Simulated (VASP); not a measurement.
# LiH4BrO2 (P-1) in VASP: single point with PBE

Aim: the single point of LiH4BrO2 with PBE.

Everything below comes from runs of VASP 6.6.1. Logs are shortened: lines on timing, memory, paths and dates and some standing lists are left out, and cuts for length are marked.

## (1) The crystal as given

The typed cell holds 16 atoms: a = 5.317 Å, b = 6.417 Å, c = 6.426 Å, α = 63.69°, β = 82.04°, γ = 65.57°.

The cell was built by a generator and needn't be a form met in nature.

## (2) Single point, PBE

File INCAR:

```
PREC = Accurate
ENCUT = 520
EDIFF = 1E-7
ISMEAR = -1
SIGMA = 0.1
LREAL = Auto
LASPH = T
NELM = 100
ALGO = Fast
ISIF = 2
LWAVE = F
LCHARG = F
GGA = PE
NBANDS = 40
```

File KPOINTS:

```
Automatic mesh
0
Gamma
  4 4 3
  0.5 0.5 0
```

File POSCAR:

```
LiH4BrO2
1.0
    5.3168160000      0.0000000000      0.0000000000
    2.6543250000      5.8424890000      0.0000000000
    0.8894670000      2.7238940000      5.7519840000
Br Li O H
2 2 4 8
Direct
    0.2554400000      0.1220400000      0.2332200000
    0.7445600000      0.8779600000      0.7667800000
    0.3090000000      0.3780000000      0.4830000000
    0.6910000000      0.6220000000      0.5170000000
    0.9858000000      0.7182000000      0.2951000000
    0.0142000000      0.2818000000      0.7049000000
    0.6131000000      0.4807000000      0.2914000000
    0.3869000000      0.5193000000      0.7086000000
    0.9789460000      0.8621330000      0.3150710000
    0.0210540000      0.1378670000      0.6849290000
    0.8081130000      0.3717320000      0.3015090000
    0.1918870000      0.6282680000      0.6984910000
    0.5835200000      0.6224710000      0.1389050000
    0.4164800000      0.3775290000      0.8610950000
    0.9671630000      0.7793010000      0.1274840000
    0.0328370000      0.2206990000      0.8725160000
```

Potentials or basis: VASP PAW PBE potentials, release 64 (Br, Li_sv, O, H).

On the command line:

```bash
$ cat potpaw_PBE.64/Br/POTCAR potpaw_PBE.64/Li_sv/POTCAR potpaw_PBE.64/O/POTCAR potpaw_PBE.64/H/POTCAR > POTCAR
$ mpirun -np 1 vasp_std > vasp.out
```

OUTCAR:

```text
PREC = Accurate
   ENCUT = 520
   EDIFF = 1E-7
   ISMEAR = -1
   LREAL = Auto
   LASPH = T
   NELM = 100
   ISIF = 2
   GGA = PE

 ion  position               nearest neighbor table
   1  0.255  0.122  0.233-
   2  0.745  0.878  0.767-
   3  0.309  0.378  0.483-   7 2.04   6 2.07   5 2.08   8 2.18
   4  0.691  0.622  0.517-   8 2.04   5 2.07   6 2.08   7 2.18
   5  0.986  0.718  0.295-   9 0.97  15 0.97   4 2.07   3 2.08
   6  0.014  0.282  0.705-  10 0.97  16 0.97   3 2.07   4 2.08
   7  0.613  0.481  0.291-  11 0.97  13 0.97   3 2.04   4 2.18
   8  0.387  0.519  0.709-  12 0.97  14 0.97   4 2.04   3 2.18
   9  0.979  0.862  0.315-   5 0.97
  10  0.021  0.138  0.685-   6 0.97
  11  0.808  0.372  0.302-   7 0.97
  12  0.192  0.628  0.698-   8 0.97
  13  0.584  0.622  0.139-   7 0.97
  14  0.416  0.378  0.861-   8 0.97
  15  0.967  0.779  0.127-   5 0.97
  16  0.033  0.221  0.873-   6 0.97

  LATTYP: Found a triclinic cell.
 ALAT       =     7.7528277181
 B/A-ratio  =     1.2436277479
 C/A-ratio  =     2.6716087095
 COS(alpha) =     0.0010038922
 COS(beta)  =     0.6538689018
 COS(gamma) =     0.7484108082

  Lattice vectors:

 A1 = (  -4.4273490000,   2.7238940000,   5.7519840000)
 A2 = (  -7.0816740000,  -3.1185950000,   5.7519840000)
 A3 = (   1.7707680000,  17.1327660000,  11.5039680000)

Analysis of symmetry for initial positions (statically):
=====================================================================
 Subroutine PRICEL returns:
 Original cell was already a primitive cell.

 Routine SETGRP: Setting up the symmetry group for a
 triclinic supercell.

 Subroutine GETGRP returns: Found  2 space group operations
 (whereof  2 operations were pure point group operations)
 out of a pool of  2 trial point group operations.

The static configuration has the point symmetry S_2 .

Analysis of symmetry for dynamics (positions and initial velocities):
=====================================================================
 Subroutine PRICEL returns:
 Original cell was already a primitive cell.

 Routine SETGRP: Setting up the symmetry group for a
 triclinic supercell.

 Subroutine GETGRP returns: Found  2 space group operations
 (whereof  2 operations were pure point group operations)
 out of a pool of  2 trial point group operations.

The dynamic configuration has the point symmetry S_2 .

 Subroutine INISYM returns: Found  2 space group operations
 (whereof  2 operations are pure point group operations),
 and found     1 'primitive' translations

----------------------------------------------------------------------------------------

                                     Primitive cell

  volume of cell :     178.6764

  direct lattice vectors                    reciprocal lattice vectors
     5.316816000  0.000000000  0.000000000     0.188082491 -0.085448524  0.011380343
     2.654325000  5.842489000  0.000000000     0.000000000  0.171159929 -0.081054033
     0.889467000  2.723894000  5.751984000     0.000000000  0.000000000  0.173853057

  length of vectors
     5.316816000  6.417173749  6.426201833     0.206896075  0.189381830  0.173853057

  position of ions in fractional coordinates (direct lattice)
     0.255440000  0.122040000  0.233220000
     0.744560000  0.877960000  0.766780000
     0.309000000  0.378000000  0.483000000
     0.691000000  0.622000000  0.517000000
     0.985800000  0.718200000  0.295100000
     0.014200000  0.281800000  0.704900000
[... 8 lines left out ...]
     0.967163000  0.779301000  0.127484000
     0.032837000  0.220699000  0.872516000

  ion indices of the primitive-cell ions
   primitive index   ion index
                 1           1
                 2           2
                 3           3
                 4           4
                 5           5
                 6           6
[... 8 lines left out ...]
                15          15
                16          16

----------------------------------------------------------------------------------------

 KPOINTS: Automatic mesh

Automatic generation of k-mesh.
 Grid dimensions read from file:
 generate k-points for:    4    4    3

 Generating k-lattice:

  Cartesian coordinates                     Fractional coordinates (reciprocal lattice)
     0.047020623 -0.021362131  0.002845086     0.250000000 -0.000000000 -0.000000000
     0.000000000  0.042789982 -0.020263508     0.000000000  0.250000000  0.000000000
     0.000000000  0.000000000  0.057951019     0.000000000  0.000000000  0.333333333

  Length of vectors
     0.051724019  0.047345457  0.057951019

  Shift w.r.t. Gamma in fractional coordinates (k-lattice)
     0.500000000  0.500000000  0.000000000

 Subroutine IBZKPT returns following result:
 ===========================================

 Found     24 irreducible k-points:

 Following reciprocal coordinates:
            Coordinates               Weight
  0.125000  0.125000 -0.000000      2.000000
  0.375000  0.125000  0.000000      2.000000
 -0.375000  0.125000 -0.000000      2.000000
 -0.125000  0.125000 -0.000000      2.000000
  0.125000  0.375000 -0.000000      2.000000
  0.375000  0.375000  0.000000      2.000000
[... 16 lines left out ...]
 -0.375000 -0.125000  0.333333      2.000000
 -0.125000 -0.125000  0.333333      2.000000
   k-points           NKPTS =     24   k-points in BZ     NKDIM =     24   number of bands    NBANDS=     40
   number of dos      NEDOS =    301   number of ions     NIONS =     16
   total plane-waves  NPLWV =  92160
   dimension x,y,z NGX =    40 NGY =   48 NGZ =   48
   dimension x,y,z NGXF=    80 NGYF=   96 NGZF=   96
   ions per type =               2   2   4   8
   NGX,Y,Z   is equivalent  to a cutoff of  12.51, 12.44, 12.42 a.u.
   NGXF,Y,Z  is equivalent  to a cutoff of  25.01, 24.87, 24.84 a.u.
 SYSTEM =  unknown system
   PREC   = accura    normal or accurate (medium, high low for compatibility)
   ISTART =      0    job   : 0-new  1-cont  2-samecut
   ICHARG =      2    charge: 1-file 2-atom 10-const
   ISPIN  =      1    spin polarized calculation?
   LNONCOLLINEAR =      F non collinear calculations
   LSORBIT =      F    spin-orbit coupling
   LASPH  =      T    aspherical Exc in radial PAW
   ENCUT  =  520.0 eV  38.22 Ry    6.18 a.u.   9.89 11.93 11.95*2*pi/ulx,y,z
   NELM   =    100;   NELMIN=  2; NELMDL= -5     # of ELM steps
   EDIFF  = 0.1E-06   stopping-criterion for ELM
   LREAL  =      T    real-space projection
   EDIFFG = 0.1E-05   stopping-criterion for IOM
   NSW    =      0    number of steps for IOM
   IBRION =     -1    ionic relax: 0-MD 1-quasi-New 2-CG
   NFREE  =      0    steps in history (QN), initial steepest desc. (CG)
   ISIF   =      2    stress and relaxation
   ISYM   =      2    0-nonsym 1-usesym 2-fastsym
   POTIM  = 0.5000    time-step for ionic-motion
   TEBEG  =    0.0;   TEEND  =   0.0 temperature during run
   PSTRESS=    0.0 pullay stress
   NELECT =      52.0000    total number of electrons
   NUPDOWN=      -1.0000    fix difference up-down
   EMIN   =  10.00;   EMAX   =-10.00  energy-range for DOS
   EFERMI =   0.00;   METHOD = LEGACY
   ISMEAR =    -1;   SIGMA  =   0.10  broadening in eV -4-tet -1-fermi 0-gaus
   EFERMI_NEDOS =   21; number of points for ismear=-14 and -15
   IALGO  =     68    algorithm
   IMIX   =      4    mixing-type and parameters
     AMIX     =   0.40;   BMIX     =  1.00
     AMIX_MAG =   1.60;   BMIX_MAG =  1.00
  volume/ion in A,a.u.               =      11.17        75.36
  Fermi-wavevector in a.u.,A,eV,Ry     =   1.084893  2.050150 16.013957  1.176993
  Thomas-Fermi vector in A             =   2.220994
   LORBIT       =      0    0 simple, 1 ext, 2 COOP (PROOUT), +10 PAW based schemes
   GGA     = PE    functional components
   LHFCALC =     F    Hartree Fock is set to
   AEXX    =    0.0000 exact exchange contribution
   IVDW    =     0    specifies the selected vdW correction
   LEPSILON=     F    determine dielectric tensor
   LRPA    =     F    only Hartree local field effects (RPA)
 non-spin polarized calculation
 RMM-DIIS sequential band-by-band and
  energy-cutoff  :      520.00
  volume of cell :      178.68
 maximum number of plane-waves:      4831
   NGX = 19   NGY = 23   NGZ = 23

 number of electron      51.9999998 magnetization

 Free energy of the ion-electron system (eV)
  ---------------------------------------------------
  ext. energy  EPLUGINS =         0.00000000
  ---------------------------------------------------
  free energy    TOTEN  =       -72.63352697 eV

  energy without entropy =      -72.63352697  energy(sigma->0) =      -72.63352697

 E-fermi :   1.3937     XC(G=0):  -8.0848

 val. band max:       -1.0393555931   @ k =   0.1250   0.1250  -0.0000
 cond. band min:       3.5030473500   @ k =   0.1250   0.1250  -0.0000
 fundamental gap:      4.5424029431
 Fermi energy:         1.3936614792

 k-point     1 :       0.1250    0.1250   -0.0000
  band No.  band energies     occupation
      1     -44.2895      2.00000
      2     -44.2819      2.00000
      3     -21.1290      2.00000
      4     -20.9850      2.00000
      5     -20.6783      2.00000
      6     -20.6178      2.00000
[... 30 lines left out ...]
     37       9.2940      0.00000
     38       9.6558      0.00000

 k-point     2 :       0.3750    0.1250    0.0000
  band No.  band energies     occupation
      1     -44.2874      2.00000
      2     -44.2840      2.00000
      3     -21.1047      2.00000
      4     -20.9795      2.00000
      5     -20.7116      2.00000
      6     -20.6151      2.00000
[... 30 lines left out ...]
     37       9.3598      0.00000
     38       9.4935      0.00000

 k-point     3 :      -0.3750    0.1250   -0.0000
  band No.  band energies     occupation
      1     -44.2874      2.00000
      2     -44.2840      2.00000
      3     -21.1011      2.00000
      4     -20.9820      2.00000
      5     -20.7125      2.00000
      6     -20.6150      2.00000
[... 30 lines left out ...]
     37       9.3425      0.00000
     38       9.9495      0.00000

 k-point     4 :      -0.1250    0.1250   -0.0000
  band No.  band energies     occupation
      1     -44.2895      2.00000
      2     -44.2819      2.00000
      3     -21.1258      2.00000
      4     -20.9870      2.00000
      5     -20.6795      2.00000
      6     -20.6176      2.00000
[... 30 lines left out ...]
     37       9.2279      0.00000
     38       9.6172      0.00000
[... 702 lines left out ...]
      3     -21.0745      2.00000
      4     -21.0075      2.00000
      5     -20.7078      2.00000
      6     -20.6206      2.00000
[... 30 lines left out ...]
     37       9.0384      0.00000
     38       9.3914      0.00000

 k-point    23 :      -0.3750   -0.1250    0.3333
  band No.  band energies     occupation
      1     -44.2874      2.00000
      2     -44.2840      2.00000
      3     -21.0773      2.00000
      4     -21.0064      2.00000
      5     -20.7036      2.00000
      6     -20.6234      2.00000
[... 30 lines left out ...]
     37       9.4956      0.00000
     38       9.7138      0.00000

 k-point    24 :      -0.1250   -0.1250    0.3333
  band No.  band energies     occupation
      1     -44.2895      2.00000
      2     -44.2819      2.00000
      3     -21.0990      2.00000
      4     -21.0143      2.00000
      5     -20.6685      2.00000
      6     -20.6287      2.00000
[... 30 lines left out ...]
     37       9.5778      0.00000
     38       9.6026      0.00000
 [bands above 38 left out]

------------------------ aborting loop because EDIFF is reached ----------------------------------------

  FORCE on cell =-STRESS in cart. coord.  units (eV):
  Direction    XX          YY          ZZ          XY          YZ          ZX
  --------------------------------------------------------------------------------------
  -------------------------------------------------------------------------------------
  Total        1.8126298      2.5121325      2.4286933      0.2099773     -0.3092647      0.3243307
  in kB       16.2537098     22.5260959     21.7779025      1.8828498     -2.7731527      2.9082480
  external PRESSURE =      20.1859028 kB  Pullay stress =       0.0000000 kB

 VOLUME and BASIS-vectors are now :
 -----------------------------------------------------------------------------
  energy-cutoff  :      520.00
  volume of cell :      178.68
      direct lattice vectors                 reciprocal lattice vectors
     5.316816000  0.000000000  0.000000000     0.188082491 -0.085448524  0.011380343
     2.654325000  5.842489000  0.000000000     0.000000000  0.171159929 -0.081054033
     0.889467000  2.723894000  5.751984000     0.000000000  0.000000000  0.173853057

 POSITION                                       TOTAL-FORCE (eV/Angst)
 -----------------------------------------------------------------------------------
      1.88950      1.34828      1.34148        -0.068624      0.110162      0.040681
      6.97111      7.21810      4.41051         0.068624     -0.110162     -0.040681
      3.07584      3.52410      2.77821         0.298826      0.010495     -0.060114
      5.78476      5.04228      2.97378        -0.298826     -0.010495      0.060114
      7.41014      4.99990      1.69741        -0.093742     -0.200292      0.541078
      1.45047      3.56649      4.05457         0.093742      0.200292     -0.541078
[... 8 lines left out ...]
      7.32414      4.90031      0.73329        -0.369295     -0.238123     -0.562429
      1.53647      3.66607      5.01870         0.369295      0.238123      0.562429
 -----------------------------------------------------------------------------------
    total drift:                                0.000000      0.000000     -0.000000

  FREE ENERGIE OF THE ION-ELECTRON SYSTEM (eV)
  ---------------------------------------------------
  free  energy   TOTEN  =       -72.6335269661 eV

  energy  without entropy=      -72.6335269658  energy(sigma->0) =      -72.63352697
```

Run time: 4.6 min. Hardware: 1 thread of Intel Xeon 6975P-C (Granite Rapids), shared host; peak memory 0.36 GiB.

What came out:

- Free energy: -72.6335 eV
- Largest force: 0.801 eV/Å
- Band gap on the k mesh: 4.54 eV, direct

Forces on the atoms (eV/Å):
```
Br  -0.069  0.110  0.041
Br   0.069 -0.110 -0.041
Li   0.299  0.010 -0.060
Li  -0.299 -0.010  0.060
O   -0.094 -0.200  0.541
O    0.094  0.200 -0.541
O   -0.428  0.423  0.527
O    0.428 -0.423 -0.527
H    0.451  0.462  0.016
H   -0.451 -0.462 -0.016
H    0.315 -0.694 -0.246
H   -0.315  0.694  0.246
H    0.078  0.099 -0.495
H   -0.078 -0.099  0.495
H   -0.369 -0.238 -0.562
H    0.369  0.238  0.562
```

Caveat: the cutoff is under 1.25 times the usual one of these potentials, so pressure, stress and relaxed cells hold a basis-set (Pulay) error. A k mesh can miss the band edges.
